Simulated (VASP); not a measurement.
# NbIBr in VASP: a series of runs, part 2 of 2

VASP 6.6.1. Earlier steps stand in the parts before.

### Step 3. Single point, PBE+U, collinear spin

This run uses another cell than the first one.

File INCAR:

```
SYSTEM = NbIBr
ALGO = Normal
EDIFF = 1E-6
ENCUT = 520
GGA = PE
ISIF = 2
ISMEAR = -1
ISPIN = 2
LASPH = .TRUE.
LCHARG = .FALSE.
LDAU = .TRUE.
LDAUJ = 0 0 0
LDAUL = 2 -1 -1
LDAUPRINT = 1
LDAUTYPE = 2
LDAUU = 1.5 0 0
LMAXMIX = 4
LORBIT = 11
LREAL = .FALSE.
LWAVE = .FALSE.
MAGMOM = 1 0 0
NBANDS = 24
NELM = 150
PREC = Accurate
SIGMA = 0.05
```

File KPOINTS:

```
k-points
0
G
  8 8 1
  0 0 0
```

File POSCAR:

```
NbIBr
1.0
    3.6079389200      0.0000000000      0.0000000000
   -1.8039694600      3.1245667600      0.0000000000
    0.0000000000      0.0000000000     16.8000000000
Nb Br I
1 1 1
Direct
    0.0000000000      0.0000000000      0.5039143145
    0.3333333333      0.6666666667      0.6098185783
    0.3333333333      0.6666666667      0.3862670973
```

Potentials or basis: VASP PAW PBE potentials, release 64 (Nb_sv, Br, I).

The run is started by

```sh
cat potpaw_PBE.64/Nb_sv/POTCAR potpaw_PBE.64/Br/POTCAR potpaw_PBE.64/I/POTCAR > POTCAR
mpirun -np 1 vasp_std > vasp.out
```

OUTCAR:

```text
SYSTEM = NbIBr
   EDIFF = 1E-6
   ENCUT = 520
   GGA = PE
   ISIF = 2
   ISMEAR = -1
   ISPIN = 2
   LASPH = .TRUE.
   LORBIT = 11
   LREAL = .FALSE.
   NELM = 150
   PREC = Accurate

 ion  position               nearest neighbor table
   1  0.000  0.000  0.504-   2 2.74   2 2.74   2 2.74   3 2.87   3 2.87   3 2.87
   2  0.333  0.667  0.610-   1 2.74   1 2.74   1 2.74
   3  0.333  0.667  0.386-   1 2.87   1 2.87   1 2.87

  LATTYP: Found a hexagonal cell.
 ALAT       =     3.6079389200
 C/A-ratio  =     4.6563981188

  Lattice vectors:

 A1 = (   3.6079389200,   0.0000000000,   0.0000000000)
 A2 = (  -1.8039694600,   3.1245667600,   0.0000000000)
 A3 = (   0.0000000000,   0.0000000000,  16.8000000000)

Analysis of symmetry for initial positions (statically):
=====================================================================
 Subroutine PRICEL returns:
 Original cell was already a primitive cell.

 Routine SETGRP: Setting up the symmetry group for a
 hexagonal supercell.

 Subroutine GETGRP returns: Found  6 space group operations
 (whereof  6 operations were pure point group operations)
 out of a pool of 24 trial point group operations.

The static configuration has the point symmetry C_3v.

Analysis of symmetry for dynamics (positions and initial velocities):
=====================================================================
 Subroutine PRICEL returns:
 Original cell was already a primitive cell.

 Routine SETGRP: Setting up the symmetry group for a
 hexagonal supercell.

 Subroutine GETGRP returns: Found  6 space group operations
 (whereof  6 operations were pure point group operations)
 out of a pool of 24 trial point group operations.

The dynamic configuration has the point symmetry C_3v.

Analysis of structural, dynamic, and magnetic symmetry:
[... 176 lines left out ...]
  ---------------------------------------------------
  ext. energy  EPLUGINS =         0.00000000
  ---------------------------------------------------
  free energy    TOTEN  =       -12.93490114 eV

  energy without entropy =      -12.91455010  energy(sigma->0) =      -12.92472562

 E-fermi :   1.3001     XC(G=0):  -4.7270

 val. band max:        1.2462386806   @ k =   0.3750  -0.0000   0.0000
 cond. band min:       1.3079133905   @ k =   0.3750   0.1250   0.0000
 fundamental gap:      0.0616747099
 Fermi energy:         1.3001370195

 spin component 1

 k-point     1 :       0.0000    0.0000    0.0000
  band No.  band energies     occupation
      1     -55.4156      1.00000
      2     -31.6141      1.00000
      3     -31.3908      1.00000
      4     -31.3908      1.00000
      5     -16.2334      1.00000
      6     -14.2625      1.00000
[... 259 lines left out ...]
     23       8.2706      0.00000
     24       8.4139      0.00000
 Fermi energy:         1.3001370195

 spin component 2

 k-point     1 :       0.0000    0.0000    0.0000
  band No.  band energies     occupation
      1     -54.9379      1.00000
      2     -31.0824      1.00000
      3     -30.8451      1.00000
      4     -30.8451      1.00000
      5     -16.1938      1.00000
      6     -14.2214      1.00000
[... 259 lines left out ...]
     23       8.3846      0.00000
     24       8.5035      0.00000

------------------------ aborting loop because EDIFF is reached ----------------------------------------

  FORCE on cell =-STRESS in cart. coord.  units (eV):
  Direction    XX          YY          ZZ          XY          YZ          ZX
  --------------------------------------------------------------------------------------
  -------------------------------------------------------------------------------------
  Total       -0.2955816     -0.2955816      0.2506415     -0.0000000      0.0000000      0.0000000
  in kB       -2.5005161     -2.5005161      2.1203391     -0.0000000      0.0000000      0.0000000
  external PRESSURE =      -0.9602310 kB  Pullay stress =       0.0000000 kB

 VOLUME and BASIS-vectors are now :
 -----------------------------------------------------------------------------
  energy-cutoff  :      520.00
  volume of cell :      189.39
      direct lattice vectors                 reciprocal lattice vectors
     3.607938920  0.000000000  0.000000000     0.277166555  0.160022185  0.000000000
    -1.803969460  3.124566760  0.000000000     0.000000000  0.320044370  0.000000000
     0.000000000  0.000000000 16.800000000     0.000000000  0.000000000  0.059523810

 POSITION                                       TOTAL-FORCE (eV/Angst)
 -----------------------------------------------------------------------------------
      0.00000      0.00000      8.46576        -0.000000      0.000000     -0.011761
     -0.00000      2.08304     10.24495        -0.000000     -0.000000      0.077614
     -0.00000      2.08304      6.48929         0.000000      0.000000     -0.065853
 -----------------------------------------------------------------------------------
    total drift:                                0.000000      0.000000     -0.000311

  FREE ENERGIE OF THE ION-ELECTRON SYSTEM (eV)
  ---------------------------------------------------
  free  energy   TOTEN  =       -12.9349011418 eV

  energy  without entropy=      -12.9145500961  energy(sigma->0) =      -12.92472562

 total charge

# of ion       s       p       d       tot
------------------------------------------
    1        2.109   5.968   2.377  10.454
    2        1.611   3.229   0.040   4.880
    3        1.513   2.769   0.056   4.338
--------------------------------------------------
tot          5.234  11.966   2.472  19.672

 magnetization (x)

# of ion       s       p       d       tot
------------------------------------------
    1        0.005   0.004   0.708   0.717
    2        0.002   0.023   0.005   0.030
    3        0.002   0.018   0.008   0.028
--------------------------------------------------
tot          0.009   0.045   0.721   0.775
```

Run time: 85 s. Hardware: 1 thread of Intel Xeon 6975P-C (Granite Rapids), shared host; peak memory 0.41 GiB.

What came out:

```yaml
Free_energy: -12.9349 eV
Largest_force: 0.078 eV/Å
Band_gap_on_the_k_mesh: zero (filled and empty bands overlap)
Net_moment: 0.98 μB per cell
Site_moments: Nb +0.72; Br +0.03; I +0.03 μB
Valence_electrons_inside_the_program's_atomic_spheres: Nb 10.45; Br 4.88; I 4.34
```

Forces in eV/Å, atoms in the order of the input:
```
Nb   0.000  0.000 -0.012
Br   0.000  0.000  0.078
I    0.000  0.000 -0.066
```

Eigenvalues of the final occupation matrices:
| site | spin | trace | eigenvalues |
| --- | --- | --- | --- |
| site 1 d | 1 | 1.56 | 0.13 0.13 0.36 0.36 0.57 |
| site 1 d | 2 | 0.85 | 0.12 0.12 0.19 0.19 0.23 |

Caveat: there is no dipole correction, which matters where the two faces differ; spin-orbit coupling is left out, which moves the levels of the heavy elements.

The gap in the log of VASP goes by the Fermi energy; the results here count the filled bands.